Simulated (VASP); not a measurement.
Computed with r2SCAN+rVV10, VASP's PBE PAW potentials (set 64) (plane waves; VASP).

The input files of a VASP run:

**INCAR**
```
! general
SYSTEM   = SnS2 monolayer
PREC     = Accurate
ENCUT    = 400   ! plane-wave cut-off (eV)
LREAL    = .FALSE.   ! projection in real space or not
LASPH    = .TRUE.   ! aspherical one-centre terms

! electronic loop
EDIFF    = 1E-6   ! SCF stop (eV)
NELM     = 100
ALGO     = Normal   ! blocked Davidson
LMAXMIX  = 4   ! l cut-off of mixed one-centre charges
LMIXTAU  = .TRUE.

! smearing
ISMEAR   = 0
SIGMA    = 0.05   ! width (eV)

! functional
METAGGA  = R2SCAN
LUSE_VDW = .TRUE.
BPARAM   = 11.95
CPARAM   = 0.0093

! ions
IBRION   = 2   ! conjugate gradients
NSW      = 60   ! most ionic steps
ISIF     = 4   ! ions and shape, fixed volume
EDIFFG   = -0.02

! output
LWAVE    = .FALSE.
LCHARG   = .FALSE.
```

File POSCAR:
```
SnS2 monolayer
1
    3.6500000000     0.0000000000     0.0000000000
   -1.8250000000     3.1609930000     0.0000000000
    0.0000000000     0.0000000000    18.9500000000
S Sn
2 1
Direct
  0.6666670000   0.3333330000   0.4221640000
  0.3333330000   0.6666670000   0.5778360000
  0.0000000000   0.0000000000   0.5000000000
```

**KPOINTS**
```
Automatic
0
gamma
6 6 1
0 0 0
```

POTCAR, in this order: S Sn_d (PBE.64 set). Program: vasp_std.

Output

### OSZICAR
```
       N       E                     dE             d eps       ncg     rms          rms(c)
DAV:   1     0.151894999698E+03    0.15189E+03   -0.10665E+04   270   0.111E+03
DAV:   2    -0.267569859360E+02   -0.17865E+03   -0.17560E+03   321   0.263E+02
DAV:   3    -0.459527386247E+02   -0.19196E+02   -0.19172E+02   292   0.105E+02
DAV:   4    -0.464272339852E+02   -0.47450E+00   -0.47429E+00   344   0.193E+01
DAV:   5    -0.464368516669E+02   -0.96177E-02   -0.96171E-02   386   0.252E+00    0.917E+00
DAV:   6    -0.447507814087E+02    0.16861E+01   -0.18163E+00   307   0.203E+01    0.716E+00
DAV:   7    -0.411714843819E+02    0.35793E+01   -0.96980E-01   278   0.781E+00    0.893E-01
DAV:   8    -0.439188591228E+02   -0.27474E+01   -0.10923E+00   246   0.731E+00    0.143E+00
DAV:   9    -0.431702187927E+02    0.74864E+00   -0.59865E-02   259   0.231E+00    0.771E-01
DAV:  10    -0.427871454813E+02    0.38307E+00   -0.25097E-02   275   0.138E+00    0.281E-01
DAV:  11    -0.418654974950E+02    0.92165E+00   -0.82626E-02   240   0.269E+00    0.129E-01
DAV:  12    -0.418382852944E+02    0.27212E-01   -0.20700E-03   347   0.352E-01    0.142E-01
DAV:  13    -0.416001312085E+02    0.23815E+00   -0.21296E-02   242   0.138E+00    0.166E-01
DAV:  14    -0.417378980125E+02   -0.13777E+00   -0.13714E-02   240   0.109E+00    0.857E-02
DAV:  15    -0.414371631022E+02    0.30073E+00   -0.38873E-02   240   0.177E+00    0.156E-01
DAV:  16    -0.414051328308E+02    0.32030E-01   -0.14679E-02   264   0.105E+00    0.197E-01
DAV:  17    -0.414164919199E+02   -0.11359E-01   -0.84169E-03   240   0.828E-01    0.182E-01
DAV:  18    -0.414200061539E+02   -0.35142E-02   -0.25631E-02   240   0.136E+00    0.222E-01
DAV:  19    -0.414218848605E+02   -0.18787E-02   -0.25450E-02   240   0.130E+00    0.201E-01
DAV:  20    -0.414233675431E+02   -0.14827E-02   -0.20808E-03   329   0.392E-01    0.144E-01
DAV:  21    -0.414108547725E+02    0.12513E-01   -0.53766E-03   240   0.663E-01    0.156E-01
DAV:  22    -0.414072762281E+02    0.35785E-02   -0.43743E-03   242   0.634E-01    0.133E-01
DAV:  23    -0.414057474573E+02    0.15288E-02   -0.20033E-03   276   0.418E-01    0.132E-01
DAV:  24    -0.414143473112E+02   -0.85999E-02   -0.71350E-03   240   0.735E-01    0.108E-01
DAV:  25    -0.414111945905E+02    0.31527E-02   -0.47485E-04   286   0.185E-01    0.103E-01
DAV:  26    -0.414108091666E+02    0.38542E-03   -0.65878E-05   293   0.768E-02    0.104E-01
DAV:  27    -0.414160676616E+02   -0.52585E-02   -0.12781E-03   240   0.321E-01    0.948E-02
DAV:  28    -0.414051569383E+02    0.10911E-01   -0.67780E-03   239   0.728E-01    0.108E-01
DAV:  29    -0.414198003529E+02   -0.14643E-01   -0.67434E-03   239   0.703E-01    0.839E-02
DAV:  30    -0.414159718392E+02    0.38285E-02   -0.28683E-03   238   0.519E-01    0.959E-02
DAV:  31    -0.414070175028E+02    0.89543E-02   -0.30604E-03   239   0.491E-01    0.909E-02
DAV:  32    -0.414031002847E+02    0.39172E-02   -0.48811E-03   264   0.517E-01    0.519E-02
DAV:  33    -0.414037012967E+02   -0.60101E-03   -0.15092E-04   326   0.929E-02    0.438E-02
DAV:  34    -0.414033918316E+02    0.30947E-03   -0.85141E-05   249   0.804E-02    0.435E-02
DAV:  35    -0.414006922384E+02    0.26996E-02   -0.50991E-04   308   0.155E-01    0.367E-02
DAV:  36    -0.414001190002E+02    0.57324E-03   -0.36580E-05   329   0.489E-02    0.324E-02
DAV:  37    -0.414004959813E+02   -0.37698E-03   -0.24321E-05   242   0.417E-02    0.281E-02
DAV:  38    -0.414025852422E+02   -0.20893E-02   -0.20193E-04   290   0.109E-01    0.344E-02
DAV:  39    -0.414024673462E+02    0.11790E-03   -0.12133E-05   261   0.307E-02    0.284E-02
DAV:  40    -0.414029625582E+02   -0.49521E-03   -0.20824E-05   242   0.343E-02    0.272E-02
DAV:  41    -0.414030133486E+02   -0.50790E-04   -0.24221E-06   295   0.139E-02    0.286E-02
DAV:  42    -0.414033617998E+02   -0.34845E-03   -0.19426E-05   240   0.352E-02    0.296E-02
DAV:  43    -0.414031133675E+02    0.24843E-03   -0.99583E-06   239   0.246E-02    0.290E-02
DAV:  44    -0.414039901717E+02   -0.87680E-03   -0.14497E-04   239   0.824E-02    0.287E-02
DAV:  45    -0.414041883785E+02   -0.19821E-03   -0.24458E-05   316   0.374E-02    0.256E-02
DAV:  46    -0.414041972411E+02   -0.88627E-05   -0.38957E-07   258   0.615E-03    0.243E-02
DAV:  47    -0.414043789062E+02   -0.18167E-03   -0.56412E-05   267   0.503E-02    0.236E-02
DAV:  48    -0.414042772294E+02    0.10168E-03   -0.21384E-05   257   0.297E-02    0.227E-02
DAV:  49    -0.414043259559E+02   -0.48726E-04   -0.68958E-06   230   0.204E-02    0.202E-02
DAV:  50    -0.414043912707E+02   -0.65315E-04   -0.22127E-05   246   0.336E-02    0.154E-02
DAV:  51    -0.414043454464E+02    0.45824E-04   -0.17542E-05   238   0.304E-02    0.117E-02
DAV:  52    -0.414043570320E+02   -0.11586E-04   -0.38276E-06   238   0.146E-02    0.869E-03
DAV:  53    -0.414042886211E+02    0.68411E-04   -0.97171E-06   274   0.221E-02    0.676E-03
DAV:  54    -0.414043863146E+02   -0.97693E-04   -0.21125E-05   266   0.298E-02    0.445E-03
DAV:  55    -0.414043982842E+02   -0.11970E-04   -0.21105E-06   261   0.111E-02    0.344E-03
DAV:  56    -0.414044066872E+02   -0.84030E-05   -0.62952E-06   274   0.181E-02    0.163E-03
DAV:  57    -0.414044036417E+02    0.30455E-05   -0.76719E-07   232   0.874E-03    0.103E-03
DAV:  58    -0.414044019977E+02    0.16440E-05   -0.31479E-07   197   0.596E-03    0.952E-04
DAV:  59    -0.414043988281E+02    0.31696E-05   -0.73702E-07   183   0.809E-03    0.666E-04
DAV:  60    -0.414044047493E+02   -0.59212E-05   -0.17190E-06   183   0.109E-02    0.454E-04
DAV:  61    -0.414044046881E+02    0.61166E-07   -0.46809E-08   258   0.252E-03
   1 F= -.41404405E+02 E0= -.41404405E+02  d E =-.414044E+02
       N       E                     dE             d eps       ncg     rms          rms(c)
DAV:   1    -0.414074448795E+02   -0.30401E-02   -0.92302E-02   290   0.236E+00    0.247E-01
DAV:   2    -0.414055592145E+02    0.18857E-02   -0.58520E-03   334   0.898E-01    0.161E-01
DAV:   3    -0.414049182217E+02    0.64099E-03   -0.11372E-03   252   0.374E-01    0.673E-02
DAV:   4    -0.414048060410E+02    0.11218E-03   -0.96871E-04   307   0.304E-01    0.249E-02
DAV:   5    -0.414050295389E+02   -0.22350E-03   -0.32504E-04   249   0.173E-01    0.197E-02
DAV:   6    -0.414049280635E+02    0.10148E-03   -0.17314E-04   248   0.108E-01    0.580E-03
DAV:   7    -0.414050801419E+02   -0.15208E-03   -0.55398E-05   249   0.629E-02    0.376E-03
DAV:   8    -0.414052299241E+02   -0.14978E-03   -0.12077E-04   289   0.891E-02    0.489E-03
DAV:   9    -0.414051875731E+02    0.42351E-04   -0.57164E-05   238   0.733E-02    0.174E-03
DAV:  10    -0.414052591403E+02   -0.71567E-04   -0.32240E-05   250   0.399E-02    0.125E-03
DAV:  11    -0.414052708423E+02   -0.11702E-04   -0.80405E-06   293   0.227E-02    0.815E-04
DAV:  12    -0.414052904860E+02   -0.19644E-04   -0.57536E-06   300   0.256E-02    0.448E-04
DAV:  13    -0.414052927294E+02   -0.22434E-05   -0.26676E-06   184   0.171E-02    0.393E-04
DAV:  14    -0.414052946557E+02   -0.19263E-05   -0.35642E-07   204   0.643E-03    0.116E-04
DAV:  15    -0.414052928420E+02    0.18137E-05   -0.54391E-07   182   0.787E-03    0.171E-04
DAV:  16    -0.414052932041E+02   -0.36211E-06   -0.29195E-07   183   0.555E-03
   2 F= -.41405293E+02 E0= -.41405293E+02  d E =-.888516E-03
```

### OUTCAR
```
------------------------ aborting loop because EDIFF is reached ----------------------------------------
  FORCE on cell =-STRESS in cart. coord.  units (eV):
  Direction    XX          YY          ZZ          XY          YZ          ZX
  --------------------------------------------------------------------------------------
  Total        0.0164012      0.0164012     -0.0409626      0.0000000      0.0000000      0.0000000
  in kB        0.1201878      0.1201879     -0.3001735      0.0000000      0.0000000      0.0000000
  external PRESSURE =      -0.0199326 kB  Pullay stress =       0.0000000 kB
  volume of cell :      218.64
      direct lattice vectors                 reciprocal lattice vectors
     3.656054326  0.000000000  0.000000000     0.273518912  0.157916203  0.000000000
    -1.828027163  3.166236201  0.000000000     0.000000000  0.315832407  0.000000000
    -0.000000000  0.000000000 18.887290596     0.000000000  0.000000000  0.052945656
 POSITION                                       TOTAL-FORCE (eV/Angst)
 -----------------------------------------------------------------------------------
      1.82803      1.05541      7.97721        -0.000000      0.000000      0.000844
     -0.00000      2.11083     10.91008         0.000000     -0.000000     -0.000844
     -0.00000      0.00000      9.44365        -0.000000      0.000000      0.000000
 -----------------------------------------------------------------------------------
    total drift:                                0.000000      0.000000      0.000000
  FREE ENERGIE OF THE ION-ELECTRON SYSTEM (eV)
  ---------------------------------------------------
  free  energy   TOTEN  =       -41.4052932041 eV

  energy  without entropy=      -41.4052932041  energy(sigma->0) =      -41.40529320

 reached required accuracy - stopping structural energy minimisation
```
(Selected blocks of OUTCAR.)

File CONTCAR:
```
SnS2 monolayer
   1.00000000000000
     3.6560543263362812    0.0000000000000000    0.0000000000000000
    -1.8280271631681406    3.1662362012687462    0.0000000000000000
    -0.0000000000000000    0.0000000000000000   18.8872905959489614
  S               Sn
     2     1
Direct
     0.6666669999999968    0.3333330000000032    0.4223586242214967
     0.3333330000000032    0.6666669999999968    0.5776413757785034
     0.0000000000000000    0.0000000000000000    0.5000000000000000
```

The cell holds a wide vacuum, so values per volume refer to the whole cell.

The cell is a sheet with vacuum, built from a generated structure.
